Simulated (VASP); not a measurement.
# A VASP study of LuAlP2 (PBE + rVV10): structure first, properties next, part 2 of 6

What structure does LuAlP2 take at this level, and what are its properties? The cell is invented: it takes the structure of a Materials Project entry for AlGaP2 (space group 115 there), with some of its atoms replaced by other elements, volume scaled by an estimate. It may not be a known or stable phase.

VASP 6.6.1, plane waves and PAW; the level of theory is named at each step.

Still holding for the runs below: The data set Lu_3 holds the 4f electrons frozen in the core, so no f bands or f moments appear.

So far, gap on the k-mesh (eV): step 2 (rough relaxation of the start cell) 1.08. The relaxed cell has a = 4.061, c = 5.995 Å (conventional setting).

## Step 3: Relaxing cell and atoms (PBE + rVV10)

Level of this step: PBE with rVV10, 4f electrons in the core; plane waves and PAW (Lu_3, P, Al); invented cell (VASP).

Properties are meant for the cell that this level of theory prefers, so cell and atoms are relaxed first (ISIF = 3) until forces and stress are small; EDIFFG sets the threshold.

File INCAR:

```
SYSTEM = LuAlP2
PREC = Accurate
ENCUT = 400
EDIFF = 1E-06
NELM = 100
ISMEAR = -1
SIGMA = 0.05
LREAL = .FALSE.
ALGO = Normal
GGA = PE
LUSE_VDW = .TRUE.
IVDW_NL = 2
BPARAM = 10
CPARAM = 0.0093
LASPH = .TRUE.
NBANDS = 17
LORBIT = 11
LWAVE = .FALSE.
LCHARG = .FALSE.
KPAR = 2
IBRION = 2
NSW = 60
ISIF = 3
EDIFFG = -0.01
```

File POSCAR:

```
LuAlP2
1.0
    4.0614087347      0.0000000000      0.0000000000
    0.0000000000      4.0614087347      0.0000000000
    0.0000000000      0.0000000000      5.9947829060
Lu P Al
1 2 1
Direct
    0.0000000000      0.0000000000      0.0000000000
    0.0000000000      0.5000000000      0.2818513043
    0.5000000000      0.0000000000      0.7181486957
    0.5000000000      0.5000000000      0.5000000000
```

File KPOINTS:

```
Automatic mesh
0
Gamma
7 7 5
0 0 0
```

Potentials, in the order of the species: Lu_3, P and Al (PBE family, release 64).

Run with:

```bash
$ mpirun -np 2 vasp_std
```

The program printed:

```text
[banner, memory and clock lines left out]
running    2 mpi-ranks, on    1 nodes
 distrk:  each k-point on    1 cores,    2 groups
 distr:  one band on    1 cores,    1 groups

 POSCAR found type information on POSCAR LuP Al
 POSCAR found :  3 types and       4 ions
 [... a notice as in an earlier step ...]

 LDA part: xc-table for (Slater+PW92), standard interpolation
 POSCAR, INCAR and KPOINTS ok, starting setup
 FFT: planning ... GRIDC
 FFT: planning ... GRID_SOFT
 FFT: planning ... GRID
 WAVECAR not read
 entering main loop
       N       E                     dE             d eps       ncg     rms          rms(c)
Total rVV10 correction in eV:      0.6417741    28.3492747
Total rVV10 correction in eV:      0.6417741    28.3492747
DAV:   1     0.731843466200E+02    0.73184E+02   -0.84283E+03  1506   0.102E+03
DAV:   2    -0.165973206652E+02   -0.89782E+02   -0.86716E+02  1757   0.386E+02
DAV:   3    -0.223416354805E+02   -0.57443E+01   -0.56479E+01  1687   0.125E+02
DAV:   4    -0.224660904488E+02   -0.12445E+00   -0.12368E+00  1777   0.124E+01
DAV:   5    -0.224678887386E+02   -0.17983E-02   -0.17973E-02  1640   0.998E-01    0.224E+01
Total rVV10 correction in eV:      0.6779968    28.3492744
Total rVV10 correction in eV:      0.6779968    28.3492744
DAV:   6    -0.212559725127E+02    0.12119E+01   -0.31140E+00  1784   0.128E+01    0.147E+01
Total rVV10 correction in eV:      0.7212794    28.3492745
Total rVV10 correction in eV:      0.7212794    28.3492745
DAV:   7    -0.211801301676E+02    0.75842E-01   -0.11836E+00  1800   0.842E+00    0.286E+00
Total rVV10 correction in eV:      0.7244106    28.3492745
Total rVV10 correction in eV:      0.7244106    28.3492745
DAV:   8    -0.211548566474E+02    0.25274E-01   -0.19740E-01  1768   0.382E+00    0.343E-01
Total rVV10 correction in eV:      0.7264852    28.3492745
Total rVV10 correction in eV:      0.7264852    28.3492745
DAV:   9    -0.211549798462E+02   -0.12320E-03   -0.57893E-03  1608   0.561E-01    0.234E-01
Total rVV10 correction in eV:      0.7273988    28.3492745
Total rVV10 correction in eV:      0.7273988    28.3492745
DAV:  10    -0.211551373710E+02   -0.15752E-03   -0.69629E-04  1734   0.155E-01    0.134E-01
Total rVV10 correction in eV:      0.7293490    28.3492745
Total rVV10 correction in eV:      0.7293490    28.3492745
DAV:  11    -0.211552932294E+02   -0.15586E-03   -0.16585E-04  1472   0.105E-01    0.509E-02
Total rVV10 correction in eV:      0.7295289    28.3492745
Total rVV10 correction in eV:      0.7295289    28.3492745
DAV:  12    -0.211553006995E+02   -0.74701E-05   -0.26075E-05  1839   0.378E-02    0.151E-02
Total rVV10 correction in eV:      0.7296811    28.3492745
Total rVV10 correction in eV:      0.7296811    28.3492745
DAV:  13    -0.211553016379E+02   -0.93847E-06   -0.81284E-06  1552   0.313E-02
Total rVV10 correction in eV:      0.7297550    28.3492745
Total rVV10 correction in eV:      0.7297550    28.3492745
Total rVV10 correction in eV:      0.7297595    28.3492745
Total rVV10 correction in eV:      0.7297595    28.3492745
   1 F= -.21155302E+02 E0= -.21155301E+02  d E =-.211553E+02
 curvature:   0.00 expect dE= 0.000E+00 dE for cont linesearch  0.000E+00
 trial: gam= 0.00000 g(F)=  0.177E-03 g(S)=  0.247E-03 ort = 0.000E+00 (trialstep = 0.100E+01)
 search vector abs. value=  0.424E-03
 bond charge predicted
       N       E                     dE             d eps       ncg     rms          rms(c)
Total rVV10 correction in eV:      0.7297728    28.3492745
Total rVV10 correction in eV:      0.7297728    28.3492745
DAV:   1    -0.211556901681E+02   -0.38947E-03   -0.11538E-02  1616   0.877E-01    0.700E-02
Total rVV10 correction in eV:      0.7297053    28.3492745
Total rVV10 correction in eV:      0.7297053    28.3492745
DAV:   2    -0.211556642674E+02    0.25901E-04   -0.46133E-04  1624   0.142E-01    0.399E-02
Total rVV10 correction in eV:      0.7296796    28.3492745
Total rVV10 correction in eV:      0.7296796    28.3492745
DAV:   3    -0.211556434573E+02    0.20810E-04   -0.27632E-05  1736   0.351E-02    0.190E-02
Total rVV10 correction in eV:      0.7296767    28.3492745
Total rVV10 correction in eV:      0.7296767    28.3492745
DAV:   4    -0.211556394161E+02    0.40412E-05   -0.75412E-06  1712   0.239E-02    0.595E-03
Total rVV10 correction in eV:      0.7296767    28.3492745
Total rVV10 correction in eV:      0.7296767    28.3492745
DAV:   5    -0.211556393562E+02    0.59908E-07   -0.40625E-07   904   0.670E-03
Total rVV10 correction in eV:      0.7296805    28.3492745
Total rVV10 correction in eV:      0.7296805    28.3492745
Total rVV10 correction in eV:      0.7296785    28.3492745
Total rVV10 correction in eV:      0.7296785    28.3492745
   2 F= -.21155639E+02 E0= -.21155639E+02  d E =-.337718E-03
[...]
3 F= -.21155823E+02 E0= -.21155823E+02  d E =-.521828E-03
 curvature:  -1.23 expect dE=-0.655E-04 dE for cont linesearch -0.138E-08
 trial: gam= 0.12757 g(F)=  0.309E-04 g(S)=  0.224E-04 ort =-0.690E-06 (trialstep = 0.129E+01)
 search vector abs. value=  0.601E-04
 bond charge predicted
       N       E                     dE             d eps       ncg     rms          rms(c)
Total rVV10 correction in eV:      0.7295717    28.3492745
Total rVV10 correction in eV:      0.7295717    28.3492745
DAV:   1    -0.211558807488E+02   -0.57097E-04   -0.26920E-03  1646   0.509E-01    0.482E-02
Total rVV10 correction in eV:      0.7295897    28.3492746
Total rVV10 correction in eV:      0.7295897    28.3492746
DAV:   2    -0.211558758026E+02    0.49462E-05   -0.94771E-05  1600   0.643E-02    0.254E-02
Total rVV10 correction in eV:      0.7295956    28.3492746
Total rVV10 correction in eV:      0.7295956    28.3492746
DAV:   3    -0.211558702863E+02    0.55163E-05   -0.77857E-06  1731   0.243E-02    0.996E-03
Total rVV10 correction in eV:      0.7295953    28.3492746
Total rVV10 correction in eV:      0.7295953    28.3492746
DAV:   4    -0.211558692554E+02    0.10309E-05   -0.10898E-06   962   0.130E-02    0.239E-03
Total rVV10 correction in eV:      0.7295955    28.3492746
Total rVV10 correction in eV:      0.7295955    28.3492746
DAV:   5    -0.211558692313E+02    0.24101E-07   -0.24613E-07   762   0.130E-02
Total rVV10 correction in eV:      0.7295967    28.3492746
Total rVV10 correction in eV:      0.7295967    28.3492746
Total rVV10 correction in eV:      0.7295959    28.3492746
Total rVV10 correction in eV:      0.7295959    28.3492746
   4 F= -.21155869E+02 E0= -.21155869E+02  d E =-.457650E-04
 trial-energy change:   -0.000046  1 .order   -0.000047   -0.000069   -0.000025
 step:   2.0163(harm=  2.0163)  dis= 0.00121  next Energy=   -21.155877 (dE=-0.537E-04)
 reached required accuracy - stopping structural energy minimisation
```

The job ended after 3.7 min (2 MPI ranks of AMD EPYC 7R43, shared host; peak memory 0.6 GiB; 7.3 min of CPU time).

OUTCAR, selected parts (step 3):

```text
  LATTYP: Found a simple tetragonal cell.
 ALAT       =     4.0614087347
 C/A-ratio  =     1.4760353605

The static configuration has the point symmetry D_2d.

 Found     30 irreducible k-points:

   k-points           NKPTS =     30   k-points in BZ     NKDIM =     30   number of bands    NBANDS=     17

   dimension x,y,z NGX =    28 NGY =   28 NGZ =   40
   dimension x,y,z NGXF=    56 NGYF=   56 NGZF=   80

   ENCUT  =  400.0 eV  29.40 Ry    5.42 a.u.   6.62  6.62  9.78*2*pi/ulx,y,z

   NELECT =      22.0000    total number of electrons

 E-fermi :   3.4465

 k-point     1 :       0.0000    0.0000    0.0000
  band No.  band energies     occupation
    ...
      7       1.5039      2.00000
      8       1.5039      2.00000
      9       2.1100      2.00000
     10       2.3899      2.00000
     11       2.3899      2.00000
     12       4.1258      0.00000
     13       4.2045      0.00000
     14       6.4719      0.00000
     15       7.3375      0.00000
     16       8.0575      0.00000
    ...

 k-point     2 :       0.1429    0.0000    0.0000
  band No.  band energies     occupation
    ...
      7       0.7657      2.00000
      8       1.5567      2.00000
      9       1.9356      2.00000
     10       2.1310      2.00000
     11       2.4339      2.00000
     12       4.2987      0.00000
     13       5.1132      0.00000
     14       6.9793      0.00000
     15       7.0726      0.00000
     16       7.9658      0.00000
    ...

  Total       -0.0179456     -0.0179456      0.0025961      0.0000000      0.0000000      0.0000000
  in kB       -0.2907577     -0.2907577      0.0420621      0.0000000      0.0000000      0.0000000
  external PRESSURE =      -0.1798178 kB  Pullay stress =       0.0000000 kB

  energy-cutoff  :      400.00
  volume of cell :       98.89
      direct lattice vectors                 reciprocal lattice vectors
     4.052862296  0.000000000  0.000000000     0.246739200  0.000000000  0.000000000
     0.000000000  4.052862296  0.000000000     0.000000000  0.246739200  0.000000000
     0.000000000  0.000000000  6.020232784    -0.000000000  0.000000000  0.166106534

 POSITION                                       TOTAL-FORCE (eV/Angst)
 -----------------------------------------------------------------------------------
      0.00000      4.05286      0.00000        -0.000000      0.000000      0.000000
      0.00000      2.02643      1.69249        -0.000000      0.000000      0.006930
      2.02643      4.05286      4.32774         0.000000     -0.000000     -0.006930
      2.02643      2.02643      3.01012        -0.000000     -0.000000      0.000000
 -----------------------------------------------------------------------------------
    total drift:                               -0.000000      0.000000     -0.000000

  FREE ENERGIE OF THE ION-ELECTRON SYSTEM (eV)
  ---------------------------------------------------
  free  energy   TOTEN  =       -21.1558692313 eV

  energy  without entropy=      -21.1558682762  energy(sigma->0) =      -21.15586875

 total charge
# of ion       s       p       d       tot
------------------------------------------
    1        0.436   6.572   1.003   8.010
    2        1.017   1.577   0.000   2.594
    3        1.017   1.577   0.000   2.594
    4        0.385   0.344   0.000   0.729
--------------------------------------------------
tot          2.856  10.069   1.003  13.927

[... 2 parts as in an earlier step ...]

[... 7 further parts left out ...]
```

Step by step:

```tsv
step	energy less that of the first step (eV)	largest force (eV/Å)	pressure (GPa)	volume (Å³)
1	0.0000	0.0428	0.00	98.88
2	-0.0003	0.0179	0.00	98.88
3	-0.0005	0.0179	0.01	98.87
4	-0.0006	0.0069	-0.02	98.89
```

```tsv
conventional cell, symmetrised	before	after	change
a (Å)	4.061	4.053	-0.2 %
b (Å)	4.061	4.053	-0.2 %
c (Å)	5.995	6.020	+0.4 %
volume (Å³/atom)	24.72	24.72	+0.0 %
```

The relaxed structure:

```cif
data_structure
_symmetry_space_group_name_H-M 'P 1'
_symmetry_Int_Tables_number 1
_cell_length_a 4.0529
_cell_length_b 4.0529
_cell_length_c 6.0202
_cell_angle_alpha 90.000
_cell_angle_beta 90.000
_cell_angle_gamma 90.000
_cell_volume 98.89
loop_
_atom_site_label
_atom_site_type_symbol
_atom_site_fract_x
_atom_site_fract_y
_atom_site_fract_z
_atom_site_occupancy
Lu1 Lu 0.00000 0.00000 0.00000 1
P2 P 0.00000 0.50000 0.28113 1
P3 P 0.50000 0.00000 0.71887 1
Al4 Al 0.50000 0.50000 0.50000 1
```

This step gave:

| Quantity | Value |
| --- | --- |
| irreducible k-points | 30 |
| free energy (TOTEN) | -21.16 eV |
| Fermi energy | 3.446 eV |
| pressure | -0.01798 GPa |
| valence top at k | 0, 0, 0.4 |
| conduction bottom at k | 0.4286, 0.4286, 0 |
| least direct gap at k | 0.4286, 0.4286, 0 |
| SCF cycles over all ionic steps | 28 |
| gap on the k-mesh | 1.113 eV |
| least direct gap on the k-mesh | 1.215 eV |

It ends with a largest force of 0.007 eV/Å and a pressure of -0.02 GPa.

[end of part 2 of 6]

[Lines on the potential files, build, host, timing and source positions are cut from VASP's logs without a mark.]

[Logs are printed without paths, hosts, clocks, repeated set-up lines and the standing remarks that a program may print on its own settings, such as how far it seeks lower states.]

[Hosts, paths, dates, database ids (printed as entryN), source tags and the programs' standing remarks are cut or masked in the printed files.]

[A measured line is paired with the nearest computed mode of its activity, which favours agreement.]

[In band tables of VASP the shares of atoms and orbitals are scaled to a sum of 1 inside the atoms' spheres.]
